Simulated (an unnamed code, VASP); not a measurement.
## Cross-check of Cu (Cu(111), 5 layers) between VASP and the unnamed code

Aim: how closely do two programs agree when they are given the same cell, functional and k mesh? The cell is taken from a series of runs on this material, whose earlier steps may have relaxed, scaled, displaced or heated it; both programs get it as it stands.

Method: plane waves, with VASP 6.6.1 beside it; PBE, in the unnamed code.

## Step 1: The starting structure

The cell holds 5 atoms: 5 Cu. Its edges and angles: a = 2.553 Å, b = 2.553 Å, c = 24.337 Å, α = 90.0°, β = 90.0°, γ = 60.0°. Vacuum lies along c.

Coordinates:

```xyz
5
Lattice="2.5527 0.0000 0.0000 1.2763 2.2107 0.0000 0.0000 0.0000 24.3369" Properties=species:S:1:pos:R:3
Cu    2.5527    1.4738    8.0000
Cu    2.5527    0.0000   10.0842
Cu    1.2763    0.7369   12.1685
Cu    2.5527    1.4738   14.2527
Cu    2.5527    0.0000   16.3369
```

## Step 2: VASP: single point, PBE

With cell and atoms fixed, the geometry can't cause a difference; cores, projectors, grids and the points listed under the comparison can.

Lines of VASP's logs that name or quote its potential files are left out.

INCAR

```
SYSTEM = Cu
PREC = Accurate
ENCUT = 520
EDIFF = 1E-06
NELM = 120
ISMEAR = -1
SIGMA = 0.1
LREAL = .FALSE.
ALGO = Normal
GGA = PE
NBANDS = 34
LASPH = .TRUE.
LORBIT = 11
LWAVE = .FALSE.
LCHARG = .FALSE.
ISIF = 2
LDIPOL = .TRUE.
IDIPOL = 3
DIPOL = 0.5 0.5 0.5
LVHAR = .TRUE.
GGA_COMPAT = .FALSE.
NELMDL = -8
KPAR = 2
```

POSCAR

```
Cu
1.0
    2.5526554801      0.0000000000      0.0000000000
    1.2763277400      2.2106644929      0.0000000000
    0.0000000000      0.0000000000     24.3369378871
Cu
5
Direct
    0.6666664935      0.6666670131      0.3287184330
    0.9999998268      0.0000003464      0.4143592192
    0.3333331602      0.3333336798      0.5000000000
    0.6666664935      0.6666670131      0.5856407808
    0.9999998268      0.0000003464      0.6712815670
```

KPOINTS

```
Automatic mesh
0
Gamma
12 12 1
0 0 0
```

The projector-augmented-wave data sets are Cu (PBE family, release 64).

Launch:

```bash
mpirun -np 2 vasp_std
```

Numbers of over 12 decimals in the logs are rounded to 6 here.

The program printed:

```text
[banner, memory and clock lines left out]
running    2 mpi-ranks, on    1 nodes
 distrk:  each k-point on    1 cores,    2 groups
 distr:  one band on    1 cores,    1 groups

 POSCAR found type information on POSCAR Cu
 POSCAR found :  1 types and       5 ions
 LDA part: xc-table for (Slater+PW92), standard interpolation
 POSCAR, INCAR and KPOINTS ok, starting setup
 FFT: planning ... GRIDC
 FFT: planning ... GRID_SOFT
 FFT: planning ... GRID
 WAVECAR not read
 entering main loop
       N       E                     dE             d eps       ncg     rms          rms(c)
DAV:   1     0.467582980417E+03    0.46758E+03   -0.24440E+04  1292   0.216E+03
DAV:   2     0.232951385332E+02   -0.44429E+03   -0.43268E+03  1292   0.409E+02
DAV:   3    -0.202712533303E+02   -0.43566E+02   -0.41468E+02  1352   0.184E+02
DAV:   4    -0.219000829606E+02   -0.16288E+01   -0.16126E+01  1480   0.435E+01
DAV:   5    -0.219370069025E+02   -0.36924E-01   -0.36906E-01  1536   0.556E+00
DAV:   6    -0.219386393536E+02   -0.16325E-02   -0.16324E-02  1632   0.987E-01
DAV:   7    -0.219387227572E+02   -0.83404E-04   -0.83400E-04  1742   0.193E-01
DAV:   8    -0.219387264398E+02   -0.36826E-05   -0.36825E-05  1480   0.342E-02    0.168E+01
DAV:   9    -0.197823863855E+02    0.21563E+01   -0.49496E+01  1462   0.127E+02    0.928E+00
DAV:  10    -0.177711028796E+02    0.20113E+01   -0.10079E+01  1586   0.556E+01    0.105E+00
DAV:  11    -0.177900774303E+02   -0.18975E-01   -0.65392E-01  1774   0.324E+01    0.174E+00
DAV:  12    -0.177506832791E+02    0.39394E-01   -0.19849E-01  1896   0.175E+01    0.982E-01
DAV:  13    -0.177369011656E+02    0.13782E-01   -0.54807E-02  2046   0.681E+00    0.352E-01
DAV:  14    -0.177353738851E+02    0.15273E-02   -0.21746E-02  1628   0.515E+00    0.202E-01
[...]
DAV:  20    -0.177343945843E+02   -0.59995E-04   -0.11794E-05  1502   0.550E-02    0.382E-03
DAV:  21    -0.177344199487E+02   -0.25364E-04   -0.44342E-06  1118   0.426E-02    0.246E-03
DAV:  22    -0.177344342991E+02   -0.14350E-04   -0.29660E-06   942   0.267E-02    0.273E-03
DAV:  23    -0.177344378668E+02   -0.35677E-05   -0.17832E-06   936   0.247E-02    0.883E-04
DAV:  24    -0.177344464635E+02   -0.85966E-05   -0.50873E-07   872   0.166E-02    0.170E-03
DAV:  25    -0.177344519944E+02   -0.55309E-05   -0.46051E-07   888   0.112E-02    0.324E-04
DAV:  26    -0.177344537800E+02   -0.17856E-05   -0.16993E-07   818   0.384E-03    0.562E-04
DAV:  27    -0.177344542562E+02   -0.47624E-06   -0.67172E-08   848   0.493E-03
   1 F= -.17734454E+02 E0= -.17701844E+02  d E =-.652202E-01
```

From OUTCAR (step 2):

```text
ion  position               nearest neighbor table
   1  0.667  0.667  0.329-   2 2.55   2 2.55   2 2.55
   2  1.000  0.000  0.414-   3 2.55   3 2.55   3 2.55   1 2.55   1 2.55   1 2.55
   3  0.333  0.333  0.500-   4 2.55   2 2.55   2 2.55   4 2.55   4 2.55   2 2.55
   4  0.667  0.667  0.586-   3 2.55   3 2.55   3 2.55   5 2.55   5 2.55   5 2.55
   5  1.000  0.000  0.671-   4 2.55   4 2.55   4 2.55

  LATTYP: Found a hexagonal cell.
 ALAT       =     2.5526554801
 C/A-ratio  =     9.5339688716

 Subroutine GETGRP returns: Found 12 space group operations
 (whereof  6 operations were pure point group operations)

The static configuration has the point symmetry C_3v.
 The point group associated with its full space group is D_3d.

 Found     19 irreducible k-points:

   k-points           NKPTS =     19   k-points in BZ     NKDIM =     19   number of bands    NBANDS=     34

   dimension x,y,z NGX =    20 NGY =   20 NGZ =  192
   dimension x,y,z NGXF=    40 NGYF=   40 NGZF=  384

   ENCUT  =  520.0 eV  38.22 Ry    6.18 a.u.   4.75  4.75 45.25*2*pi/ulx,y,z

   NELECT =      55.0000    total number of electrons

 k-points in reciprocal lattice and weights: Automatic mesh
   0.00000000  0.00000000  0.00000000       0.007
   0.08333333  0.00000000  0.00000000       0.042
   0.16666667  0.00000000  0.00000000       0.042
   0.25000000  0.00000000  0.00000000       0.042
   0.33333333  0.00000000  0.00000000       0.042
   0.41666667  0.00000000  0.00000000       0.042
   0.50000000  0.00000000  0.00000000       0.021
   0.16666667  0.08333333  0.00000000       0.042
   0.25000000  0.08333333  0.00000000       0.083
[...]
-0.41666667  0.25000000  0.00000000       0.083
  -0.33333333  0.33333333  0.00000000       0.014

 dipolmoment           0.000000      0.000000      0.000002 electrons x Angstroem

 average (electrostatic) potential at core
       1 -70.4412       2 -70.7008       3 -70.6564       4 -70.7008       5 -70.4412

 E-fermi :   0.5740

 k-point     1 :       0.0000    0.0000    0.0000
  band No.  band energies     occupation
    ...
     27      -1.1039      2.00000
     28      -1.0150      2.00000
     29      -1.0150      2.00000
     30      -0.4034      1.99989
     31       0.2952      1.88402
     32       4.7382      0.00000
     33       5.1435      0.00000
     34       5.6715      0.00000

 k-point     2 :       0.0833    0.0000    0.0000
  band No.  band energies     occupation
    ...
     26      -1.3124      2.00000
     27      -1.1046      2.00000
     28      -1.0168      2.00000
     29      -1.0116      2.00000
     30       0.0406      1.99040
     31       0.8573      0.11111
     32       4.9144      0.00000
     33       5.3542      0.00000
     34       5.8546      0.00000

 k-point     3 :       0.1667    0.0000    0.0000
  band No.  band energies     occupation
    ...
     25      -1.3308      2.00000
     26      -1.2616      2.00000
     27      -1.1079      2.00000
     28      -1.0029      2.00000
     29      -0.5588      1.99998
     30       0.8444      0.12546
     31       2.0037      0.00000
     32       5.4359      0.00000
     33       5.9867      0.00000
     34       6.4212      0.00000

  Total       -0.1530501     -0.1530501      0.2061306      0.0000000      0.0000000      0.0000000
  in kB       -1.7855138     -1.7855138      2.4047621      0.0000000      0.0000000      0.0000000
  external PRESSURE =      -0.3887552 kB  Pullay stress =       0.0000000 kB

  energy-cutoff  :      520.00
  volume of cell :      137.33
      direct lattice vectors                 reciprocal lattice vectors
     2.552655480  0.000000000  0.000000000     0.391748909 -0.226176338  0.000000000
     1.276327740  2.210664493  0.000000000     0.000000000  0.452352676  0.000000000
     0.000000000  0.000000000 24.336937887     0.000000000  0.000000000  0.041089804

 POSITION                                       TOTAL-FORCE (eV/Angst)
 -----------------------------------------------------------------------------------
      2.55266      1.47378      8.00000         0.000000      0.000000     -0.025354
      2.55266      0.00000     10.08423        -0.000000     -0.000000     -0.004871
      1.27633      0.73689     12.16847        -0.000000      0.000000     -0.000000
      2.55266      1.47378     14.25270         0.000000      0.000000      0.004871
      2.55266      0.00000     16.33694        -0.000000      0.000000      0.025354
 -----------------------------------------------------------------------------------
    total drift:                               -0.000002     -0.000475      0.000327

  FREE ENERGIE OF THE ION-ELECTRON SYSTEM (eV)
  ---------------------------------------------------
  free  energy   TOTEN  =       -17.7344542562 eV

  energy  without entropy=      -17.6692341025  energy(sigma->0) =      -17.70184418

 vacuum level on the upper side and lower side of the slab         5.343         5.342

 total charge
# of ion       s       p       d       tot
------------------------------------------
    1        0.454   0.295   9.183   9.932
    2        0.444   0.378   9.180  10.002
    3        0.448   0.390   9.169  10.007
    4        0.444   0.378   9.180  10.002
    5        0.454   0.295   9.183   9.932
--------------------------------------------------
tot          2.244   1.736  45.895  49.875

[... 3 further parts left out ...]
```

## Step 3: unnamed code: single point, PBE

The unnamed code runs on its default PAW (the set named soft_2) files.

The same cell, functional, mesh and smearing now go to the unnamed code, which takes its cutoff from its data sets.

input.yaml

```yaml
crystal:
  lattice:
    - [2.5526554801, 0.0, 0.0]
    - [1.27632774, 2.2106644929, 0.0]
    - [0.0, 0.0, 24.3369378871]
  atoms:
    - { symbol: Cu, position: [0.6666664935, 0.6666670131, 0.3287184278] }
    - { symbol: Cu, position: [0.0, 0.0, 0.4143592139] }
    - { symbol: Cu, position: [0.3333332756, 0.3333334488, 0.4999999895] }
    - { symbol: Cu, position: [0.6666664935, 0.6666670131, 0.5856407756] }
    - { symbol: Cu, position: [0.0, 0.0, 0.6712815618] }
kpoints:
  mp_grid: { grid: [12, 12, 1] }
hamiltonian:
  xc: pbe
scf:
  occupations: { method: fermi_dirac, width: 0.1 }
  convergence: { dr2_threshold: 1.0e-08 }
efield:
  axis: 3
  dipole_correction: true
  ramp_position: 0.97
  ramp_width: 0.04
output:
  write_potential: true
  write_density: true
  volumetric_format: npy
```

Launch:

```bash
dft run input.yaml --threads 4 --pin off --max-ram 8192MiB --backend cpu --events-out ev --progress --plain --runs-dir out
```

The program printed:

```text
Engine: dft, aarch64-unknown-linux-gnu
Pseudopotentials: kind: paw
Pseudopotential: Cu, paw, valence charge 19, recommended cutoff 420 eV (normal), Cu.paw
Functional definition: PBE
  parameter kappa = 0.804
  parameter beta = 0.066725
  exchange = pbe_x(kappa = kappa, mu = beta*pi^2/3)
  correlation = pbe_c(beta = beta)
Crystal: 5 atoms, lattice volume = 137.335 Å³
Basis set: ecut = 420 eV, 2739 PW (Γ)
Bands: 57, of which v1, the nominal top of the filled ones, is band 48 counted from 1 (47 counted from 0)
Symmetry: 6 space group operations
k-points: 19 of 144 (time reversal used)
Non-local potential: Cu, projectors of the file, l = 0: 3, l = 1: 2, l = 2: 3, l = 3: 1
PAW form: soft (Blöchl's): semilocal exchange-correlation on the pseudo side does not see the compensation charge
PAW one-centre angular grid: Cu, 590 points (default); XC on 64 Gauss nodes
Initial density: superposition of atomic densities (neutral atoms: chi_scale 0, normalization atom), corrected by the library's trained network
Initial wavefunctions: pseudopotential atomic-orbital guess
Functional: x = pbe(κ = 0.804, μ = 0.219515), c = pbe(β = 0.066725)
SCF iter   1: F=—  HF=-33124.941221 eV  |F-HF|=—  |Δ(HF+E_count)|=         —  Δρ=1.86e-3  dr2=1.24e-2  ethr=1.77e-3  p=0.000 e·Å  D=6.46e-4 V/Å  ΔV_dip=-0.02 eV  dr2_dipole=1.27e-4  V_vac-E_F(+/−)=4.75/4.77 eV  ⟨swp⟩=7.9  Hψ=4546  notcnv=0  defer=17
efield: sawtooth ramp at fractional position 0.9700 (set: `efield.ramp_position`, or a place that a band, a saddle search or an elastic batch's reference lends), width 0.0400; the density the first Hamiltonian is built on has a dipole p = 0.000 e·Å; the dipole correction subtracts the counter field D = 6.46e-4 V/Å, which shifts the + side's vacuum level by -0.02 eV against the − side's; the planar-averaged density in the ramp window peaks in size at 8.7e-5 e/Å³
preconditioner: auto → LDOS  [metal: Δε(μ)=0.074 eV  Ē_g=8.489 eV  σ=0.100 eV  W_gap=0.18  n_scr=18 (ndim 8)  ℏωp=23.5 eV  f_vac=0.536  D(μ)=1.96/eV (n_scr^D=12)  β→1.0]
SCF iter   2: F=—  HF=-33124.946939 eV  |F-HF|=—  |Δ(HF+E_count)|=   5.72e-3  Δρ=3.44e-3  dr2=1.29e-2  ethr=1.30e-5  p=0.000 e·Å  D=9.54e-5 V/Å  ΔV_dip=-0.00 eV  dr2_dipole=2.08e-6  V_vac-E_F(+/−)=4.80/4.80 eV  ⟨swp⟩=2.9  Hψ=2417  notcnv=0  defer=32
SCF iter   3: F=—  HF=-33124.946183 eV  |F-HF|=—  |Δ(HF+E_count)|=   7.56e-4  Δρ=2.91e-3  dr2=6.86e-3  ethr=1.30e-5  p=0.000 e·Å  D=7.30e-5 V/Å  ΔV_dip=-0.00 eV  dr2_dipole=1.18e-6  V_vac-E_F(+/−)=4.77/4.77 eV  ⟨swp⟩=2.4  Hψ=1905  notcnv=0  defer=32
SCF iter   4: F=—  HF=-33124.944972 eV  |F-HF|=—  |Δ(HF+E_count)|=   1.21e-3  Δρ=4.85e-4  dr2=3.92e-4  ethr=7.22e-6  p=0.000 e·Å  D=3.25e-5 V/Å  ΔV_dip=-0.00 eV  dr2_dipole=2.75e-7  V_vac-E_F(+/−)=4.78/4.78 eV  ⟨swp⟩=2.0  Hψ=1484  notcnv=0  defer=32
SCF iter   5: F=—  HF=-33124.944891 eV  |F-HF|=—  |Δ(HF+E_count)|=   8.09e-5  Δρ=2.49e-4  dr2=7.14e-5  ethr=4.13e-7  p=0.000 e·Å  D=1.25e-5 V/Å  ΔV_dip=-0.00 eV  dr2_dipole=1.41e-8  V_vac-E_F(+/−)=4.78/4.78 eV  ⟨swp⟩=2.1  Hψ=1572  notcnv=0  defer=32
SCF iter   6: F=—  HF=-33124.944883 eV  |F-HF|=—  |Δ(HF+E_count)|=   8.45e-6  Δρ=8.52e-5  dr2=1.29e-5  ethr=7.51e-8  p=-0.000 e·Å  D=-4.44e-6 V/Å  ΔV_dip=0.00 eV  dr2_dipole=5.83e-10  V_vac-E_F(+/−)=4.79/4.79 eV  ⟨swp⟩=2.1  Hψ=1548  notcnv=0  defer=32
SCF iter   7: F=—  HF=-33124.944892 eV  |F-HF|=—  |Δ(HF+E_count)|=   9.61e-6  Δρ=4.46e-5  dr2=3.62e-6  ethr=1.36e-8  p=-0.000 e·Å  D=-7.31e-6 V/Å  ΔV_dip=0.00 eV  dr2_dipole=2.11e-9  V_vac-E_F(+/−)=4.79/4.79 eV  ⟨swp⟩=2.0  Hψ=1440  notcnv=0  defer=32
SCF iter   8: F=—  HF=-33124.944878 eV  |F-HF|=—  |Δ(HF+E_count)|=   1.47e-5  Δρ=1.39e-5  dr2=2.61e-7  ethr=3.82e-9  p=-0.000 e·Å  D=-1.15e-5 V/Å  ΔV_dip=0.00 eV  dr2_dipole=1.44e-9  V_vac-E_F(+/−)=4.79/4.79 eV  ⟨swp⟩=1.7  Hψ=1184  notcnv=0  defer=32
SCF iter   9: F=—  HF=-33124.944878 eV  |F-HF|=—  |Δ(HF+E_count)|=   2.18e-8  Δρ=3.93e-6  dr2=1.61e-8  ethr=2.74e-10  p=-0.000 e·Å  D=-9.89e-6 V/Å  ΔV_dip=0.00 eV  dr2_dipole=6.18e-10  V_vac-E_F(+/−)=4.79/4.79 eV  ⟨swp⟩=2.0  Hψ=1554  notcnv=0  defer=30
SCF iter  10: F=-33124.944878 eV  HF=-33124.944878 eV  |F-HF|=4.42e-9  |Δ(HF+E_count)|=   9.57e-8  Δρ=2.37e-6  dr2=4.68e-9  ethr=1.05e-11  p=-0.000 e·Å  D=-1.06e-5 V/Å  ΔV_dip=0.00 eV  dr2_dipole=9.62e-12  V_vac-E_F(+/−)=4.79/4.79 eV  ⟨swp⟩=10.9  Hψ=3750  notcnv=0
SCF 1 converged in 10 iterations: F = -33124.944878 eV  dr2 = 4.68e-9
  greatest PAW one-centre occupation: 1.000 electrons in one spin orbital (limit 2), on the Cu atom at site 0 (counted from 0), in its partial waves of l = 0
WARN: The output density's exchange-correlation potential varies sharply where the density is thin. Do not read a vacuum level from v_tot or v_xc, or from such a field of the output density. On a cell that repeats whose density bears no net charge and no dipole along the vacuum's axis use v_es (v_loc + v_h of the components); under efield.dipole_correction with no amplitude use v_es + v_field, which holds any externa [...]
SCF converged after 10 iterations
Free energy (F): -33124.944878 eV
Harris-Foulkes:  -33124.944878 eV  (|F-HF|=4.42e-9)
Internal energy: -33124.879495 eV  (E = F + TS)
E sigma→0 (E₀):  -33124.912186 eV
Entropy (-TS):   -0.065383 eV (-13.077 meV/atom)
Fermi energy:    4.509373 eV
Dipole field:    D = -0.000016 V/Å  (p = -0.000012 e·Å, saw-weighted, corrected)
Work function:   Φ+ = 4.7928 eV   Φ− = 4.7924 eV
Levels:          The Fermi level and band energies are counted from a zero that moves with the ramp; work functions are not
--- Per-component energies (eV) ---
  E_band       = -2947.561204
  E_kinetic    = 1498.535603
  E_local      = -216731.257846  (includes V_loc(G=0)·N_el)
  E_nonlocal   = 1952.853352
  E_hartree    = 106586.562735
  E_xc         = -445.661064
  E_vxc        = -574.898946  (∫ρ·V_xc dr)
  E_paw        = -8317.995647  (= ΣΔE_a)
  E_vpaw       = -2265.916224  (= ΣTr[D̂ρ^β])
  E_aug_tail   = 0.001378  (compensation charges beyond the density's cutoff)
  E_efield     = 0.000000  (sawtooth field / dipole correction)
  E_vefield    = 0.000362  (∫n·V_field dr)
  E_ewald      = 82332.081995
  E_smearing   = -0.065383  (= −TS)
  E_closure    = 0.000000  (closes the sum)
  Σ components = -33124.944878   (vs F -33124.944878, Δ=0.00e0)
--- Band table (eV; the first three rows and the last of 19) ---
  k-point 0: bands = [... 44 lower, 2.6404, 2.8686, 2.8686, 2.9581, 2.9581, 3.5219, 4.2028, 8.6899, ... 5 higher]
  k-point 1: bands = [... 44 lower, 2.6404, 2.6519, 2.8679, 2.9449, 2.9615, 3.9762, 4.7765, 8.8650, ... 5 higher]
  k-point 2: bands = [... 44 lower, 2.6380, 2.7018, 2.8646, 2.9704, 3.3967, 4.7809, 5.9294, 9.3831, ... 5 higher]
  k-point 18: bands = [... 44 lower, 2.8940, 7.9342, 7.9342, 8.1107, 8.3823, 8.9105, 8.9105, 9.8890, ... 5 higher]
```

Run time: 10 s. Hardware: 4 threads of Arm Neoverse N1, shared host; peak memory 0.52 GiB.

## Step 4: Side by side

Known differences besides the potentials themselves: the data sets hold 95 valence electrons in the unnamed code (on its default PAW (the set named soft_2) files) and 55 in VASP; the cutoff is 420 eV in the unnamed code and 520 eV in VASP. Total energies have different zeros and are not compared.

The two programs side by side:

| quantity | unnamed code | VASP | difference |
| --- | --- | --- | --- |
| work function, lower of the two faces (eV) | 4.79 | 4.77 | +0.02 |
| work function, higher of the two faces (eV) | 4.79 | 4.77 | +0.02 |

Where the cell holds vacuum, a pressure given here is an average over it and none of the material.

## Step 5: Outcome

| Property | Result |
| --- | --- |
| difference in work function, lower of the two faces (single point, PBE) | 0.024 eV |

**Reading.** The difference in work function, lower of the two faces is 0.024 eV (single point, PBE). The data sets hold unlike numbers of valence electrons (95 in the unnamed code and 55 in VASP), so part of the differences may come from the potentials. Such differences can come from data sets, numerical settings and the points named under the comparisons, not from the functional's error against experiment.

[Lines on the potential files, build, host, timing and source positions are cut from VASP's logs without a mark.]

[Logs are printed without paths, hosts, clocks, repeated set-up lines and the standing remarks that a program may print on its own settings, such as how far it seeks lower states.]

[Hosts, paths, dates, database ids (printed as entryN), source tags and the programs' standing remarks are cut or masked in the printed files.]

[VASP runs that did not converge can be left out without a line of their own.]
